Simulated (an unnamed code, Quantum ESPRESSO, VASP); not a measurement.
**MgNi3C (Pm-3m, 5 atoms in the cell) computed with different codes at matched settings**

Self-consistent single point.

```yaml
crystal:
  lattice:
    - [3.70186, 0.00000, 0.00000]
    - [0.00000, 3.70186, 0.00000]
    - [0.00000, 0.00000, 3.70186]
  atoms:
    - { symbol: Mg, position: [0.00000, 0.00000, 0.00000] }
    - { symbol: Ni, position: [0.00000, 0.50000, 0.50000] }
    - { symbol: Ni, position: [0.50000, 0.00000, 0.50000] }
    - { symbol: Ni, position: [0.50000, 0.50000, 0.00000] }
    - { symbol: C, position: [0.50000, 0.50000, 0.50000] }
```
(The runs started spin-polarised; the starting moments are not listed. The unnamed code ended non-magnetic, as did all three programs on the 9 9 9 base mesh.)

Shared settings, as the unnamed code writes them: kpoints.mp_grid.grid = 5 5 5; scf.occupations.method = gaussian; scf.occupations.width = 0.2 eV. Potentials and cutoffs stand in the table.

```json
[
 {"code": "unnamed code", "model": "LDA (PW92), PAW files made with PBE", "pressure (GPa)": "5.42", "cutoff": "default"},
 {"code": "Quantum ESPRESSO", "model": "LDA (PZ), GBRV 1.5 ultrasoft (LDA) pseudopotentials", "pressure (GPa)": "5.92", "cutoff": "50 Ry"},
 {"code": "VASP", "model": "LDA (PZ), VASP's LDA PAW potentials (set 64)", "pressure (GPa)": "4.68", "cutoff": "400 eV"}
]
```

On the unnamed code's run: the starting moments vanished: the run ended non-magnetic, which need not be the lowest state. The program warned that a starting moment was not kept.

The spread over the programs that give each value: pressure within 1.24 GPa.

The unnamed code's pressure is given at a fixed set of plane waves, as the other plane-wave codes print theirs; with its correction for the finite basis it is 5.58 GPa. The same LDA comes in different parametrisations, which differ slightly.

On the base mesh (9 9 9) the same programs gave: the unnamed code pressure 5.34 GPa; Quantum ESPRESSO pressure 5.87 GPa; VASP pressure 4.64 GPa.

VASP's run is marked for a possible Pulay error in its stress at this cutoff; no cutoff test was made.

The starting cell comes from a database of computed structures (which also holds hypothetical and non-ambient phases and stackings), without a prior relaxation at this level. Its lattice was rescaled by a random factor within 2.5 % of one.

Left out of this page: GPAW, Elk and SIESTA (not drawn, or without a comparable value).

Keys are those of the unnamed code.
